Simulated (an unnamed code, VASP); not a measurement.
**GaN (GaN (110), 16 units) in two plane-wave programs**

Wanted: the spread between two codes on one cell, functional and k mesh. The cell is taken from a series of runs on this material, whose earlier steps may have relaxed, scaled, displaced or heated it; both programs get it as it stands.

Method: plane waves, with VASP 6.6.1 beside it; PBE, in the unnamed code.

### Step 1. Starting point

The cell holds 32 atoms: 16 Ga and 16 N. Its edges and angles: a = 3.182 Å, b = 4.500 Å, c = 41.865 Å, α = 90.0°, β = 90.0°, γ = 90.0°. It derives from GaN (zincblende GaN). Vacuum lies along c.

Coordinates:

```xyz
32
Lattice="3.1820 0.0000 0.0000 0.0000 4.5000 0.0000 0.0000 0.0000 41.8649" Properties=species:S:1:pos:R:3
Ga    1.5910    2.4502    8.9991
Ga    0.0000    4.4887   10.3679
Ga    1.5910    2.2348   12.0485
Ga    0.0000    4.4771   13.6476
Ga    1.5910    2.2305   15.2720
Ga    0.0000    4.4798   16.8878
Ga    1.5910    2.2300   18.5061
Ga    0.0000    4.4799   20.1235
Ga    1.5910    2.2299   21.7413
Ga    0.0000    4.4800   23.3588
Ga    1.5910    2.2298   24.9770
Ga    0.0000    4.4805   26.5929
Ga    1.5910    2.2271   28.2172
Ga    0.0000    4.4848   29.8163
Ga    1.5910    2.2387   31.4970
Ga    0.0000    0.2002   32.8658
N     0.0000    3.3736    8.7531
N     1.5910    1.1051   10.4072
N     0.0000    3.3717   12.0291
N     1.5910    1.1143   13.6545
N     0.0000    3.3663   15.2704
N     1.5910    1.1159   16.8884
N     0.0000    3.3661   18.5059
N     1.5910    1.1160   20.1236
N     0.0000    3.3660   21.7412
N     1.5910    1.1161   23.3589
N     0.0000    3.3659   24.9764
N     1.5910    1.1163   26.5945
N     0.0000    3.3643   28.2104
N     1.5910    1.1217   29.8358
N     0.0000    3.3551   31.4577
N     1.5910    1.1236   33.1118
```

### Step 2. VASP: single point, PBE

A single point takes one fixed geometry, so differences don't come from the geometry; what else differs is listed under the comparison.

Lines of VASP's logs that name or quote its potential files are left out.

INCAR reads:

```
SYSTEM = GaN
PREC = Accurate
ENCUT = 520
EDIFF = 1E-06
NELM = 120
ISMEAR = 0
SIGMA = 0.01
LREAL = Auto
ALGO = Normal
GGA = PE
NBANDS = 168
LORBIT = 11
LWAVE = .FALSE.
LCHARG = .FALSE.
ISIF = 2
LDIPOL = .TRUE.
IDIPOL = 3
DIPOL = 0.5 0.5 0.5
LVHAR = .TRUE.
LASPH = .TRUE.
GGA_COMPAT = .FALSE.
EFERMI = MIDGAP
NELMDL = -8
KPAR = 4
```

POSCAR reads:

```
GaN
1.0
    3.1819805200      0.0000000000      0.0000000000
    0.0000000000      4.5000000000      0.0000000000
    0.0000000000      0.0000000000     41.8648538650
Ga N
16 16
Direct
    0.5000000000      0.5444924482      0.2149555720
    0.0000000000      0.9974866702      0.2476510858
    0.5000000000      0.4966111968      0.2877956679
    0.0000000000      0.9949112093      0.3259929792
    0.5000000000      0.4956673187      0.3647920270
    0.0000000000      0.9955111102      0.4033888288
    0.5000000000      0.4955556437      0.4420431098
    0.0000000000      0.9955401762      0.4806786537
    0.5000000000      0.4955401762      0.5193213463
    0.0000000000      0.9955556437      0.5579568902
    0.5000000000      0.4955111102      0.5966111712
    0.0000000000      0.9956673187      0.6352079730
    0.5000000000      0.4949112093      0.6740070208
    0.0000000000      0.9966111968      0.7122043321
    0.5000000000      0.4974866702      0.7523489142
    0.0000000000      0.0444924482      0.7850444280
    0.0000000000      0.7496828938      0.2090798913
    0.5000000000      0.2455706922      0.2485897344
    0.0000000000      0.7492680181      0.2873315845
    0.5000000000      0.2476254822      0.3261566912
    0.0000000000      0.7480699016      0.3647538600
    0.5000000000      0.2479777113      0.4034038906
    0.0000000000      0.7480190992      0.4420393044
    0.5000000000      0.2480104283      0.4806804583
    0.0000000000      0.7480104282      0.5193195417
    0.5000000000      0.2480190992      0.5579606956
    0.0000000000      0.7479777113      0.5965961094
    0.5000000000      0.2480699015      0.6352461400
    0.0000000000      0.7476254822      0.6738433088
    0.5000000000      0.2492680181      0.7126684155
    0.0000000000      0.7455706922      0.7514102656
    0.5000000000      0.2496828938      0.7909201087
```

KPOINTS reads:

```
Automatic mesh
0
Gamma
8 6 1
0 0 0
```

Potentials, in the order of the species: Ga_d and N (PBE family, release 64).

Command:

```
> mpirun -np 4 vasp_std
```

Numbers of over 12 decimals in the logs are rounded to 6 here.

The log of the run:

```text
[banner, memory and clock lines left out]
running    4 mpi-ranks, on    1 nodes
[...]
LDA part: xc-table for (Slater+PW92), standard interpolation
 POSCAR, INCAR and KPOINTS ok, starting setup
[...]
entering main loop
       N       E                     dE             d eps       ncg     rms          rms(c)
DAV:   1     0.480008515339E+04    0.48001E+04   -0.11941E+05  7248   0.276E+03
DAV:   2     0.115121820979E+04   -0.36489E+04   -0.34680E+04  6728   0.832E+02
DAV:   3    -0.356693502428E+02   -0.11869E+04   -0.11257E+04  8608   0.299E+02
DAV:   4    -0.209823586044E+03   -0.17415E+03   -0.17139E+03  8192   0.114E+02
[...]
DAV:  31    -0.191220503255E+03   -0.21826E-05   -0.18325E-07  4568   0.385E-03    0.227E-04
DAV:  32    -0.191220508044E+03   -0.47891E-05   -0.24829E-07  4472   0.289E-03    0.263E-04
DAV:  33    -0.191220508791E+03   -0.74635E-06   -0.74052E-08  4512   0.175E-03
   1 F= -.19122051E+03 E0= -.19122051E+03  d E =0.000000E+00
```

From OUTCAR (step 2):

```text
  Total       12.6483678      7.5083745      0.1393668      0.0000000      0.0000000      0.0000000
  in kB       33.8053518     20.0676676      0.3724862      0.0000000      0.0000000      0.0000000
  external PRESSURE =      18.0818352 kB  Pullay stress =       0.0000000 kB

 POSITION                                       TOTAL-FORCE (eV/Angst)
 -----------------------------------------------------------------------------------
      1.59099      2.45022      8.99908         0.000000      0.025082     -0.010490
      0.00000      4.48869     10.36788         0.000000      0.003852     -0.000438
      1.59099      2.23475     12.04852         0.000000      0.005150      0.003958
      0.00000      4.47710     13.64765         0.000000     -0.000068      0.001570
      1.59099      2.23050     15.27196         0.000000      0.001939     -0.000612
      0.00000      4.47980     16.88781         0.000000      0.000268      0.000286
      1.59099      2.23000     18.50607         0.000000      0.000033      0.002009
      0.00000      4.47993     20.12354         0.000000      0.001905     -0.002347
      1.59099      2.22993     21.74131         0.000000      0.001905      0.002347
      0.00000      4.48000     23.35878         0.000000      0.000033     -0.002009
      1.59099      2.22980     24.97704         0.000000      0.000268     -0.000286
      0.00000      4.48050     26.59289         0.000000      0.001939      0.000612
      1.59099      2.22710     28.21721         0.000000     -0.000068     -0.001570
      0.00000      4.48475     29.81633         0.000000      0.005150     -0.003958
[...]
-----------------------------------------------------------------------------------
    total drift:                                0.000000     -0.003831     -0.000095

  FREE ENERGIE OF THE ION-ELECTRON SYSTEM (eV)
  ---------------------------------------------------
  free  energy   TOTEN  =      -191.2205087907 eV

  energy  without entropy=     -191.2205087907  energy(sigma->0) =     -191.22050879

[... 3 further parts left out ...]
[key lines of the parts left out:]
E-fermi :   1.7943
```

### Step 3. The unnamed code: single point, PBE

The unnamed code runs on its default PAW (the set named soft_2) files.

The same cell, functional and mesh now go to the unnamed code, which takes its cutoff from its data sets.

input.yaml reads:

```yaml
crystal:
  lattice:
    - [3.18198052, 0.0, 0.0]
    - [0.0, 4.5, 0.0]
    - [0.0, 0.0, 41.864853865]
  atoms:
    - { symbol: Ga, position: [0.5, 0.5444924444, 0.214955572] }
    - { symbol: "N", position: [0.0, 0.7496828894, 0.2090798914] }
    - { symbol: Ga, position: [0.0, -0.0025133332, 0.2476510858] }
    - { symbol: "N", position: [0.5, 0.2455706887, 0.2485897345] }
    - { symbol: Ga, position: [0.5, 0.4966111939, 0.2877956679] }
    - { symbol: "N", position: [0.0, 0.7492680151, 0.2873315845] }
    - { symbol: Ga, position: [0.0, -0.0050887931, 0.3259929791] }
    - { symbol: "N", position: [0.5, 0.2476254798, 0.3261566913] }
    - { symbol: Ga, position: [0.5, 0.4956673169, 0.3647920269] }
    - { symbol: "N", position: [0.0, 0.7480698997, 0.36475386] }
    - { symbol: Ga, position: [0.0, -0.004488891, 0.4033888288] }
    - { symbol: "N", position: [0.5, 0.2479777101, 0.4034038907] }
    - { symbol: Ga, position: [0.5, 0.495555643, 0.4420431098] }
    - { symbol: "N", position: [0.0, 0.7480190984, 0.4420393044] }
    - { symbol: Ga, position: [0.0, -0.0044598241, 0.4806786536] }
    - { symbol: "N", position: [0.5, 0.2480104281, 0.4806804583] }
    - { symbol: Ga, position: [0.5, 0.4955401765, 0.5193213462] }
    - { symbol: "N", position: [0.0, 0.7480104284, 0.5193195417] }
    - { symbol: Ga, position: [0.0, -0.0044443556, 0.5579568901] }
    - { symbol: "N", position: [0.5, 0.2480191, 0.5579606956] }
    - { symbol: Ga, position: [0.5, 0.4955111114, 0.5966111711] }
    - { symbol: "N", position: [0.0, 0.7479777125, 0.5965961094] }
    - { symbol: Ga, position: [0.0, -0.0043326795, 0.635207973] }
    - { symbol: "N", position: [0.5, 0.2480699034, 0.6352461401] }
    - { symbol: Ga, position: [0.5, 0.4949112117, 0.6740070208] }
    - { symbol: "N", position: [0.0, 0.7476254846, 0.6738433088] }
    - { symbol: Ga, position: [0.0, -0.0033888003, 0.7122043321] }
    - { symbol: "N", position: [0.5, 0.2492680211, 0.7126684155] }
    - { symbol: Ga, position: [0.5, 0.4974866737, 0.7523489141] }
    - { symbol: "N", position: [0.0, 0.7455706956, 0.7514102656] }
    - { symbol: Ga, position: [0.0, 0.0444924521, 0.785044428] }
    - { symbol: "N", position: [0.5, 0.2496828981, 0.7909201088] }
kpoints:
  mp_grid: { grid: [8, 6, 1] }
hamiltonian:
  xc: pbe
scf:
  occupations: { method: fixed }
  convergence: { dr2_threshold: 1.0e-09 }
efield:
  axis: 3
  dipole_correction: true
  ramp_position: 0.97
  ramp_width: 0.06
output:
  eigenvalues: true
  dos: { projected: true, e_range: [-7, 7] }
  write_potential: true
  write_density: true
  volumetric_format: npy
checkpoint:
  write: end16.run
  compress: false
  write_wavefunctions: false
```

Command:

```
> dft run input.yaml --threads 4 --pin off --max-ram 16384MiB --backend cpu --events-out ev --progress --plain --runs-dir out
```

The log of the run:

```text
Engine: dft, aarch64-unknown-linux-gnu
Pseudopotentials: kind: paw
Pseudopotential: Ga, paw, valence charge 13, recommended cutoff 420 eV (normal), Ga.paw
Pseudopotential: N, paw, valence charge 5, recommended cutoff 420 eV (normal), N.paw
Functional definition: PBE
  parameter kappa = 0.804
  parameter beta = 0.066725
  exchange = pbe_x(kappa = kappa, mu = beta*pi^2/3)
  correlation = pbe_c(beta = beta)
Crystal: 32 atoms, lattice volume = 599.459 Å³
Basis set: ecut = 420 eV, 11735 PW (Γ)
Bands: 176, of which v1, the nominal top of the filled ones, is band 144 counted from 1 (143 counted from 0)
Symmetry: 2 space group operations
k-points: 20 of 48 (time reversal used)
Non-local potential: Ga, projectors of the file, l = 0: 2, l = 1: 2, l = 2: 3, l = 3: 1
Non-local potential: N, projectors of the file, l = 0: 2, l = 1: 2, l = 2: 1
PAW form: soft (Blöchl's): semilocal exchange-correlation on the pseudo side does not see the compensation charge
PAW one-centre angular grid: Ga, 590 points (default); XC on 64 Gauss nodes
PAW one-centre angular grid: N, 110 points (default); XC on 64 Gauss nodes
Initial density: superposition of atomic densities (neutral atoms: chi_scale 0, normalization atom), corrected by the library's trained network
Initial wavefunctions: pseudopotential atomic-orbital guess
Functional: x = pbe(κ = 0.804, μ = 0.219515), c = pbe(β = 0.066725)
SCF iter   1: F=—  HF=-66683.298126 eV  |F-HF|=—  |Δ(HF+E_count)|=         —  Δρ=1.50e-3  dr2=2.29e-2  ethr=1.77e-3  p=-0.000 e·Å  D=-1.54e-9 V/Å  ΔV_dip=0.00 eV  dr2_dipole=1.29e-7  V_vac-E_F(+/−)=5.73/5.73 eV  ⟨swp⟩=5.0  Hψ=12676  notcnv=0  defer=599
efield: sawtooth ramp at fractional position 0.9700 (set: `efield.ramp_position`, or a place that a band, a saddle search or an elastic batch's reference lends), width 0.0600; the density the first Hamiltonian is built on has a dipole p = -0.000 e·Å; the dipole correction subtracts the counter field D = -1.54e-9 V/Å, which shifts the + side's vacuum level by +0.00 eV against the − side's; the planar-averaged density in the ramp window peaks in size at 3.2e-6 e/Å³
preconditioner: auto → Resta (q_TF=auto, 2.415 Å⁻¹)  ε∞=3.6  [insulator: Δε(μ)=1.465 eV  Ē_g=16.113 eV  n_scr=124 (ndim 8)  ℏωp=25.7 eV  f_vac=0.369  ε∞_Penn≈3.6  vacuum switching on, ρ_ref=1.9e-2 e/Å³]
SCF iter   2: F=—  HF=-66683.304082 eV  |F-HF|=—  |Δ(HF+E_count)|=   5.96e-3  Δρ=8.44e-4  dr2=3.35e-3  ethr=7.95e-6  p=0.000 e·Å  D=3.96e-5 V/Å  ΔV_dip=-0.00 eV  dr2_dipole=1.10e-7  V_vac-E_F(+/−)=5.75/5.75 eV  ⟨swp⟩=3.0  Hψ=7205  notcnv=0  defer=600
density mixer auto → msr1: gapped (density of states about μ 0.05 of a free-electron gas's, 124 screened modes)
SCF iter   3: F=—  HF=-66683.304475 eV  |F-HF|=—  |Δ(HF+E_count)|=   3.93e-4  Δρ=3.94e-4  dr2=9.87e-4  ethr=1.16e-6  p=-0.000 e·Å  D=-1.52e-6 V/Å  ΔV_dip=0.00 eV  dr2_dipole=4.40e-10  V_vac-E_F(+/−)=5.75/5.75 eV  ⟨swp⟩=2.0  Hψ=5721  notcnv=0  defer=600
SCF iter   4: F=—  HF=-66683.304679 eV  |F-HF|=—  |Δ(HF+E_count)|=   2.04e-4  Δρ=1.30e-4  dr2=8.36e-5  ethr=3.43e-7  p=-0.000 e·Å  D=-8.19e-6 V/Å  ΔV_dip=0.00 eV  dr2_dipole=4.43e-9  V_vac-E_F(+/−)=5.76/5.76 eV  ⟨swp⟩=2.4  Hψ=5637  notcnv=0  defer=599
SCF iter   5: F=—  HF=-66683.304724 eV  |F-HF|=—  |Δ(HF+E_count)|=   4.44e-5  Δρ=4.68e-5  dr2=1.36e-5  ethr=2.90e-8  p=0.000 e·Å  D=5.80e-6 V/Å  ΔV_dip=-0.00 eV  dr2_dipole=2.60e-9  V_vac-E_F(+/−)=5.76/5.76 eV  ⟨swp⟩=3.0  Hψ=6157  notcnv=0  defer=585
SCF iter   6: F=—  HF=-66683.305059 eV  |F-HF|=—  |Δ(HF+E_count)|=   3.36e-4  Δρ=1.74e-5  dr2=1.37e-6  ethr=4.73e-9  p=0.000 e·Å  D=5.50e-7 V/Å  ΔV_dip=-0.00 eV  dr2_dipole=1.81e-11  V_vac-E_F(+/−)=5.77/5.77 eV  ⟨swp⟩=2.0  Hψ=6059  notcnv=0  defer=569
SCF iter   7: F=—  HF=-66683.305060 eV  |F-HF|=—  |Δ(HF+E_count)|=   1.16e-6  Δρ=7.91e-6  dr2=3.44e-7  ethr=4.77e-10  p=-0.000 e·Å  D=-1.39e-6 V/Å  ΔV_dip=0.00 eV  dr2_dipole=1.12e-10  V_vac-E_F(+/−)=5.77/5.77 eV  ⟨swp⟩=2.1  Hψ=5876  notcnv=0  defer=569
SCF iter   8: F=—  HF=-66683.305060 eV  |F-HF|=—  |Δ(HF+E_count)|=   2.01e-9  Δρ=2.12e-6  dr2=2.14e-8  ethr=1.19e-10  p=-0.000 e·Å  D=-1.91e-7 V/Å  ΔV_dip=0.00 eV  dr2_dipole=2.08e-12  V_vac-E_F(+/−)=5.77/5.77 eV  ⟨swp⟩=2.0  Hψ=5837  notcnv=0  defer=569
SCF iter   9: F=—  HF=-66683.305060 eV  |F-HF|=—  |Δ(HF+E_count)|=   2.10e-8  Δρ=7.38e-7  dr2=3.07e-9  ethr=7.45e-12  p=0.000 e·Å  D=2.99e-7 V/Å  ΔV_dip=-0.00 eV  dr2_dipole=5.92e-12  V_vac-E_F(+/−)=5.77/5.77 eV  ⟨swp⟩=2.8  Hψ=6645  notcnv=0  defer=569
SCF iter  10: F=-66683.305060 eV  HF=-66683.305060 eV  |F-HF|=1.00e-9  |Δ(HF+E_count)|=   1.21e-9  Δρ=3.64e-7  dr2=7.69e-10  ethr=1.00e-12  p=-0.000 e·Å  D=-1.37e-7 V/Å  ΔV_dip=0.00 eV  dr2_dipole=1.36e-12  V_vac-E_F(+/−)=5.77/5.77 eV  ⟨swp⟩=15.5  Hψ=17076  notcnv=0
SCF 1 converged in 10 iterations: F = -66683.305060 eV  dr2 = 7.69e-10
[...]
SCF converged after 10 iterations
Free energy (F): -66683.305060 eV
Harris-Foulkes:  -66683.305060 eV  (|F-HF|=1.00e-9)
Internal energy: -66683.305060 eV  (E = F + TS)
E sigma→0 (E₀):  -66683.305060 eV
Fermi energy:    3.711876 eV
Dipole field:    D = 0.000001 V/Å  (p = 0.000003 e·Å, saw-weighted, corrected)
Work function:   Φ+ = 5.7656 eV   Φ− = 5.7656 eV
Levels:          The Fermi level and band energies are counted from a zero that moves with the ramp; work functions are not
--- Per-component energies (eV) ---
  E_band       = -1821.027825
  E_kinetic    = 3940.235673
  E_local      = -570926.256660  (includes V_loc(G=0)·N_el)
  E_nonlocal   = 7585.669602
  E_hartree    = 283353.794193
  E_xc         = -2056.773517
  E_vxc        = -2140.254121  (∫ρ·V_xc dr)
  E_paw        = -33919.165999  (= ΣΔE_a)
  E_vpaw       = -6988.011964  (= ΣTr[D̂ρ^β])
  E_aug_tail   = 0.000957  (compensation charges beyond the density's cutoff)
  E_efield     = 0.000000  (sawtooth field / dipole correction)
  E_vefield    = 0.000000  (∫n·V_field dr)
  E_ewald      = 245339.190689
  E_smearing   = -0.000000  (= −TS)
  E_closure    = 0.000000  (closes the sum)
  Σ components = -66683.305060   (vs F -66683.305060, Δ=0.00e0)
--- Band table (eV; the first three rows and the last of 20) ---
  k-point 0: bands = [... 140 lower, 3.5954, 3.6194, 3.6798, 3.7119, 5.2148, 5.4642, 6.0143, 6.6278, ... 28 higher]
  k-point 1: bands = [... 140 lower, 3.3992, 3.4107, 3.6061, 3.6197, 6.0037, 6.0551, 6.4132, 6.8294, ... 28 higher]
  k-point 2: bands = [... 140 lower, 2.9708, 2.9748, 3.5037, 3.5039, 6.8720, 6.8726, 7.4479, 7.5926, ... 28 higher]
  k-point 19: bands = [... 140 lower, 2.6215, 2.6215, 3.4000, 3.4000, 6.9438, 6.9438, 8.2643, 8.2643, ... 28 higher]
```

Elapsed: 2.3 min, on 4 threads of Arm Neoverse V1, shared host; peak memory 3.5 GiB.

### Step 4. Differences

Known differences besides the potentials themselves: fixed occupations in the unnamed code, narrow Gaussian smearing in VASP; the cutoff is 420 eV in the unnamed code and 520 eV in VASP (PREC = Accurate, projectors in real space). Total energies have different zeros and are not compared.

Compared:

| quantity | unnamed code | VASP | difference |
| --- | --- | --- | --- |
| gap on the k mesh (eV) | 1.503 | 1.504 | -0.001 |

A gap on the mesh is an upper bound, since the band edges may lie between its points. Where the cell holds vacuum, a pressure given here is an average over it and none of the material.

### Step 5. Results

```
difference in gap on the k mesh (single point, PBE) : -7.4e-4 eV
```

The difference in gap on the k mesh is -7.4e-4 eV (single point, PBE), within the 0.08 eV picked in this series as the mark of a large difference. How closely two codes agree says nothing of how well the functional describes the real material.

[Lines on the potential files, build, host, timing and source positions are cut from VASP's logs without a mark.]

[Logs are printed without paths, hosts, clocks, repeated set-up lines and the standing remarks that a program may print on its own settings, such as how far it seeks lower states.]

[Hosts, paths, dates, database ids (printed as entryN), source tags and the programs' standing remarks are cut or masked in the printed files.]

[VASP runs that did not converge can be left out without a line of their own.]
